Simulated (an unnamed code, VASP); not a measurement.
**HfO2 in two plane-wave programs**

Aim: how closely do two programs agree when they are given the same cell, functional and k mesh? The cell is taken from a series of runs on this material, whose earlier steps may have relaxed, scaled, displaced or heated it; both programs get it as it stands.

Calculated with the unnamed code; plane waves, with VASP 6.6.1 beside it; HSE06.

### 1. The structure

It takes space group Fm-3m (No. 225, cubic). The conventional cell has a = 5.078 Å, b = 5.078 Å, c = 5.078 Å, α = 90.00°, β = 90.00°, γ = 90.00°. Nearest to Hf lie 8 O at 2.20 Å. Nearest to O lie 4 Hf at 2.20 Å. Farther neighbours and most contacts between anions are not listed.

### 2. The unnamed code: single point, HSE06

The unnamed code runs on its PAW soft_1 files.

A single point takes one fixed geometry, so differences don't come from the geometry; what else differs is listed under the comparison.

Input file input.yaml:

```yaml
crystal:
  lattice:
    - [0.0, 2.5388192169, 2.5388192169]
    - [2.5388192169, 0.0, 2.5388192169]
    - [2.5388192169, 2.5388192169, 0.0]
  atoms:
    - { symbol: Hf, position: [0.0, 0.0, 0.0] }
    - { symbol: O, position: [0.25, 0.25, 0.25] }
    - { symbol: O, position: [0.75, 0.75, 0.75] }
kpoints:
  mp_grid: { grid: [6, 6, 6] }
scf:
  occupations: { method: fermi_dirac, width: 0.02 }
hamiltonian:
  xc: hse06
  pseudopotentials: { kind: paw, paw: { folder: soft_1 } }
basis:
  ecutwfc: 600
output:
  forces: true
  stress: true
```

Command:

```
> dft run input.yaml --threads 8 --pin off --max-ram 18432MiB --backend cpu --events-out ev --progress --plain --runs-dir out
```

Numbers of over 12 decimals in the logs are rounded to 6 here.

The program printed:

```text
Warning: output.stress: scf.convergence.dr2_threshold = 1e-7 eV (the SCF's general default) is looser than the 3e-10 eV advised for a printed stress (1e-10 eV for each atom of the cell: 3). What an SCF threshold leaves in a stress goes as its square root, and in the free energy as the threshold itself, and one threshold admits the most on a small cell: [figures from the program's tests cut] Set scf.convergence.dr2_threshold to 3e-10 eV or tighter. The threshold is an SCF's pass mark: one that does not reach it within its budget of iterations ends unconverged, or closes short of it on a stop that the run arms, and scf.convergence.dr2_threshold's page says what that costs each kind of run
Warning: output.stress: scf.exx.energy_threshold = 1e-6 eV is looser than the 3e-8 eV advised for a stress under a hybrid functional (1e-8 eV for each atom of the cell: 3). Every SCF of the exchange loop can meet its threshold on dr2 while the loop round them stops early: no threshold on dr2 bounds what that leaves in the stress. Set scf.exx.energy_threshold to 3e-8 eV or tighter. The threshold is the loop's pass mark: a loop that does not reach it within its budget of cycles ends unconverged, and scf.exx.energy_threshold's page has the law
Engine: dft, aarch64-unknown-linux-gnu
Pseudopotentials: kind: paw
Pseudopotential: Hf, paw, valence charge 26, recommended cutoff 420 eV (normal), soft_1/Hf.paw
Pseudopotential: O, paw, valence charge 6, recommended cutoff 420 eV (normal), soft_1/O.paw
Functional definition: HSE06
  parameter a = 0.25
  parameter omega = 0.11/bohr
  exchange = pbe_x - a*pbe_x_sr(omega) + a*exact_x_sr(omega)
  correlation = pbe_c
Crystal: 3 atoms, lattice volume = 32.728 Å³
Basis set: ecut = 600 eV, 1067 PW (Γ), exchange–correlation on 60×60×60 points (8 copies of the dense FFT grid, shifted against one another)
Bands: 23, of which v1, the nominal top of the filled ones, is band 19 counted from 1 (18 counted from 0)
Symmetry: 48 space group operations
Space group: Fm-3m (ITA 225), of the structure as read, at distance tolerance 3.2e-5 Å
k-points: 16 of 216
Non-local potential: Hf, projectors of the file, l = 0: 3, l = 1: 2, l = 2: 2, l = 3: 3
Non-local potential: O, projectors of the file, l = 0: 2, l = 1: 2, l = 2: 1
PAW form: soft (Blöchl's): semilocal exchange-correlation on the pseudo side does not see the compensation charge
PAW frozen core: Hf, regenerated for the run's functional, and the local potential with it (the file was generated under x = pbe(κ = 0.804, μ = 0.219515), c = pbe(β = 0.066725))
PAW frozen core: O, regenerated for the run's functional, and the local potential with it (the file was generated under x = pbe(κ = 0.804, μ = 0.219515), c = pbe(β = 0.066725))
PAW one-centre angular grid: Hf, 590 points (default); XC on 64 Gauss nodes
PAW one-centre angular grid: O, 110 points (default); XC on 96 Gauss nodes
Initial density: superposition of atomic densities (chi_scale 0.1, normalization cell, long waves kept (reshape's long-wave potential 0.00 eV rms))
Initial wavefunctions: pseudopotential atomic-orbital guess
Functional: x = pbe(κ = 0.804, μ = 0.219515), c = pbe(β = 0.066725), warm-up for x = pbe(κ = 0.804, μ = 0.219515) + 0.25 (exact − pbe) at short range (hse, ω = 0.207870 Å⁻¹), c = pbe(β = 0.066725); HSE06 as pw.x's `hse` composes it (authors' and Libxc's form: `xc: wpbeh`)
SCF iter   1: F=—  HF=-16862.662683 eV  |F-HF|=—  |Δ(HF+E_count)|=         —  Δρ=8.34e-2  dr2=1.67e0  ethr=1.00e-1  ⟨swp⟩=4.2  Hψ=947  notcnv=0
preconditioner: auto → none  [insulator: Δε(μ)=3.251 eV  Ē_g=19.315 eV  σ=0.020 eV  W_gap=1.00  n_scr=14 (ndim 8)  ℏωp=38.9 eV  f_vac=0.002  D(μ)=0.00/eV (n_scr^D=0)]
SCF iter   2: F=—  HF=-16862.255729 eV  |F-HF|=—  |Δ(HF+E_count)|=   4.07e-1  Δρ=3.07e-2  dr2=1.68e-1  ethr=4.40e-3  ⟨swp⟩=4.0  Hψ=981  notcnv=0  defer=3
iter 3 solved again at ethr=4.27e-5 eV; its pass at ethr=4.43e-4 eV (dr2=1.62e-2 eV) is discarded
SCF iter   3: F=—  HF=-16862.267569 eV  |F-HF|=—  |Δ(HF+E_count)|=   1.18e-2  Δρ=1.03e-2  dr2=1.57e-2  ethr=4.27e-5  ⟨swp⟩=2.9  Hψ=1720  notcnv=0  defer=2
SCF iter   4: F=—  HF=-16862.265956 eV  |F-HF|=—  |Δ(HF+E_count)|=   1.61e-3  Δρ=4.74e-3  dr2=3.83e-3  ethr=4.12e-5  ⟨swp⟩=4.4  Hψ=1235  notcnv=0  defer=2
SCF iter   5: F=—  HF=-16862.271885 eV  |F-HF|=—  |Δ(HF+E_count)|=   5.93e-3  Δρ=6.99e-3  dr2=1.40e-2  ethr=1.01e-5  ⟨swp⟩=5.1  Hψ=1122  notcnv=0  defer=1
SCF iter   6: F=-16862.268024 eV  HF=-16862.268267 eV  |F-HF|=2.43e-4  |Δ(HF+E_count)|=   3.62e-3  Δρ=9.11e-4  dr2=2.27e-4  ethr=1.01e-5  ⟨swp⟩=5.0  Hψ=1025  notcnv=0
SCF 1 stopped early in 6 iterations: F = -16862.268024 eV  dr2 = 2.27e-4
  greatest PAW one-centre occupation: 0.999 electrons in one spin orbital (limit 2), on the Hf atom at site 0 (counted from 0), in its partial waves of l = 3
Initial density: handed on by an earlier stage of this run
Initial wavefunctions: those handed on with the density
Functional: x = pbe(κ = 0.804, μ = 0.219515) + 0.25 (exact − pbe) at short range (hse, ω = 0.207870 Å⁻¹), c = pbe(β = 0.066725); HSE06 as pw.x's `hse` composes it (authors' and Libxc's form: `xc: wpbeh`)
[...]
SCF iter   3: F=—  HF=-16862.419163 eV  |F-HF|=—  |Δ(HF+E_count)|=   4.25e-3  Δρ=3.28e-3  dr2=4.95e-3  ethr=5.98e-6  ⟨swp⟩=5.0  Hψ=1070  notcnv=0
[...]
SCF iter   5: F=—  HF=-16862.436996 eV  |F-HF|=—  |Δ(HF+E_count)|=   1.16e-3  Δρ=1.35e-3  dr2=7.37e-4  ethr=5.98e-6  ⟨swp⟩=3.6  Hψ=814  notcnv=0
SCF iter   6: F=—  HF=-16862.436762 eV  |F-HF|=—  |Δ(HF+E_count)|=   2.34e-4  Δρ=2.30e-4  dr2=3.55e-5  ethr=1.75e-6  ⟨swp⟩=4.0  Hψ=812  notcnv=0
SCF iter   7: F=-16862.436984 eV  HF=-16862.436990 eV  |F-HF|=5.67e-6  |Δ(HF+E_count)|=   2.28e-4  Δρ=1.41e-4  dr2=4.50e-6  ethr=4.94e-8  ⟨swp⟩=5.0  Hψ=1222  notcnv=0
SCF 2 stopped early in 7 iterations: F = -16862.436984 eV  dr2 = 4.50e-6
  greatest PAW one-centre occupation: 1.002 electrons in one spin orbital (limit 2), on the Hf atom at site 0 (counted from 0), in its partial waves of l = 0
hybrid outer 1: dexx = +2.004e-2 eV, tail = 6.45e-4 eV
Exchange kernel: α = 0.2500, screened, ω = 0.2079 Å⁻¹, Wigner–Seitz truncation, v(0) = 1045.6793 eV·Å³, q-mesh 6×6×6, nearest image of the exchange supercell L = 21.54 Å, pair-density grid 18×18×18, without the augmentation charges, whose exchange is taken in its separable form by FFT convolution over the k-point mesh (sized by the pseudopotential files, 24×24×24 at the most), smooth part of the exact exchange by density-matrix convolution
Frozen-core exchange: fock
SCF iter   1: F=—  HF=-16862.436251 eV  |F-HF|=—  |Δ(HF+E_count)|=         —  Δρ=1.91e-4  dr2=5.44e-6  ethr=8.49e-6  ⟨swp⟩=2.2  Hψ=740  notcnv=0
preconditioner: auto → none  [insulator: Δε(μ)=5.377 eV  Ē_g=21.532 eV  σ=0.020 eV  W_gap=1.00  n_scr=14 (ndim 8)  ℏωp=38.9 eV  f_vac=0.075  D(μ)=0.00/eV (n_scr^D=0)]
SCF iter   2: F=—  HF=-16862.436263 eV  |F-HF|=—  |Δ(HF+E_count)|=   1.22e-5  Δρ=7.07e-5  dr2=1.11e-6  ethr=1.37e-8  ⟨swp⟩=4.1  Hψ=1191  notcnv=0
SCF iter   3: F=—  HF=-16862.436263 eV  |F-HF|=—  |Δ(HF+E_count)|=   1.32e-7  Δρ=3.06e-5  dr2=1.33e-7  ethr=2.72e-9  ⟨swp⟩=4.0  Hψ=825  notcnv=0
SCF iter   4: F=—  HF=-16862.436264 eV  |F-HF|=—  |Δ(HF+E_count)|=   7.51e-7  Δρ=1.44e-5  dr2=5.19e-8  ethr=1.93e-10  ⟨swp⟩=4.4  Hψ=1256  notcnv=0
SCF iter   5: F=-16862.436264 eV  HF=-16862.436264 eV  |F-HF|=4.37e-11  |Δ(HF+E_count)|=   1.49e-8  Δρ=7.30e-7  dr2=6.16e-10  ethr=1.33e-10  ⟨swp⟩=4.0  Hψ=804  notcnv=0
SCF 3 converged in 5 iterations: F = -16862.436264 eV  dr2 = 6.16e-10
  Residual-converged pass: ⟨swp⟩=2.8  Hψ=1021  notcnv=0  max |occ|·‖R‖ = 2.3e-6 eV (tolerance 2.4e-6 eV)  dr2=6.56e-10  dr2_onsite=1.43e-10  max |Δocc| = 0.0e0
hybrid outer 2: dexx = +2.626e-6 eV, tail = 1.81e-7 eV, Δε = 7.03e-3 eV (about 2.90e-4 eV left of the loop's levels)
Exchange kernel: α = 0.2500, screened, ω = 0.2079 Å⁻¹, Wigner–Seitz truncation, v(0) = 1045.6793 eV·Å³, q-mesh 6×6×6, nearest image of the exchange supercell L = 21.54 Å, pair-density grid 18×18×18, without the augmentation charges, whose exchange is taken in its separable form by FFT convolution over the k-point mesh (sized by the pseudopotential files, 24×24×24 at the most), smooth part of the exact exchange by density-matrix convolution
Frozen-core exchange: fock
SCF iter   1: F=—  HF=-16862.436263 eV  |F-HF|=—  |Δ(HF+E_count)|=         —  Δρ=3.95e-6  dr2=2.58e-9  ethr=2.38e-9  ⟨swp⟩=4.3  Hψ=812  notcnv=0
preconditioner: auto → none  [insulator: Δε(μ)=5.379 eV  Ē_g=21.533 eV  σ=0.020 eV  W_gap=1.00  n_scr=14 (ndim 8)  ℏωp=38.9 eV  f_vac=0.075  D(μ)=0.00/eV (n_scr^D=0)]
SCF iter   2: F=-16862.436263 eV  HF=-16862.436263 eV  |F-HF|=8.73e-11  |Δ(HF+E_count)|=  7.06e-10  Δρ=1.24e-6  dr2=3.89e-10  ethr=6.29e-12  ⟨swp⟩=4.2  Hψ=1111  notcnv=0
SCF 4 converged in 2 iterations: F = -16862.436263 eV  dr2 = 3.89e-10
  Residual-converged pass: ⟨swp⟩=2.2  Hψ=593  notcnv=0  max |occ|·‖R‖ = 2.4e-6 eV (tolerance 2.4e-6 eV)  dr2=3.81e-10  dr2_onsite=4.83e-11  max |Δocc| = 0.0e0
hybrid outer 3: dexx = +1.492e-9 eV, tail = 1.02e-9 eV, Δε = 9.76e-5 eV (about 1.61e-5 eV left of the loop's levels), ΔF = 5.78e-19 eV/Å (tail 5.07e-19)
hybrid SCF converged: 3 outer / 14 inner (+6 warm-up), last move |dexx| = 1.49e-9 eV, tail = 1.02e-9 eV
Stability not checked: this state was not tested for a lower state beside it, because the functional holds exact exchange (a hybrid, or Hartree-Fock), whose exchange loop this test does not read (fock_operator; see scf.lower_state_search)
Free energy (F): -16862.436263 eV
Frozen-core exchange: fock
Harris-Foulkes:  -16862.436263 eV  (|F-HF|=8.73e-11)
Internal energy: -16862.436263 eV  (E = F + TS)
E sigma→0 (E₀):  -16862.436263 eV
Fermi energy:    16.385596 eV
--- Per-component energies (eV) ---
  E_band       = -96.620261
  E_kinetic    = 740.566471
  E_local      = -6978.094139  (includes V_loc(G=0)·N_el)
  E_nonlocal   = 151.894754
  E_hartree    = 3327.867986
  E_xc         = -325.197173
  E_vxc        = -346.036989  (∫ρ·V_xc dr)
  E_exx        = -154.603616  (= α·E_x^exact, valence–valence)
  E_paw        = -7942.347739  (= ΣΔE_a)
  E_vpaw       = -11.479072  (= ΣTr[D̂ρ^β])
  E_aug_tail   = 0.000399  (compensation charges beyond the density's cutoff)
  E_ewald      = -5683.622120
  E_core_change = 1.098913  (= ΣΔE_core)
  E_smearing   = -0.000000  (= −TS)
  E_closure    = -0.000001  (closes the sum)
  Σ components = -16862.436263   (vs F -16862.436263, Δ=-3.64e-12)
--- Forces (eV/Å), atoms counted from 1 ---
  atom   1  Hf    -0.00000000    -0.00000000     0.00000000
  atom   2  O     -0.00000000     0.00000000     0.00000000
  atom   3  O     -0.00000000     0.00000000     0.00000000
  max |Σ_I F_I| component: 1.16e-18 eV/Å
--- Stress (GPa, compression-positive) ---
       -3.287056       0.000000      -0.000000
        0.000000      -3.287056       0.000000
       -0.000000       0.000000      -3.287056
  P = ⅓ Tr σ = -3.2871 GPa (-32.871 kbar)
--- Band table (eV; the first three rows and the last of 16) ---
  k-point 0: bands = [... 15 lower, 7.9253, 13.0243, 13.0243, 13.0243, 19.2434]
  k-point 1: bands = [... 15 lower, 8.6963, 12.2448, 12.5679, 12.5679, 19.6963]
  k-point 2: bands = [... 15 lower, 10.1270, 10.9633, 11.9042, 11.9042, 20.0902]
  k-point 15: bands = [... 15 lower, 10.3950, 11.4465, 12.1476, 13.5311, 19.7866]
  guard bands above this table: 3 of the run's 23 bands. The solve was not asked for them (output.publish_guard_bands: true or output.eigenvalues: true publishes all)
```

Together with a second run for the bands (not shown), it took 2.9 min on 8 threads of Arm Neoverse V2, shared host.

In the SCF lines HF is the Harris–Foulkes energy and dr2 the Hartree energy of the density residual, in eV; the loop may stop once dr2 is under the threshold and the program's other checks hold. Hψ counts applications of the Hamiltonian.

The run ends at a pressure of -3.29 GPa.

(Part 1 of 2 ends here.)

[Lines on the potential files, build, host, timing and source positions are cut from VASP's logs without a mark.]

[Logs are printed without paths, hosts, clocks, repeated set-up lines and the standing remarks that a program may print on its own settings, such as how far it seeks lower states.]

[Hosts, paths, dates, database ids (printed as entryN), source tags and the programs' standing remarks are cut or masked in the printed files.]

[VASP runs that did not converge can be left out without a line of their own.]
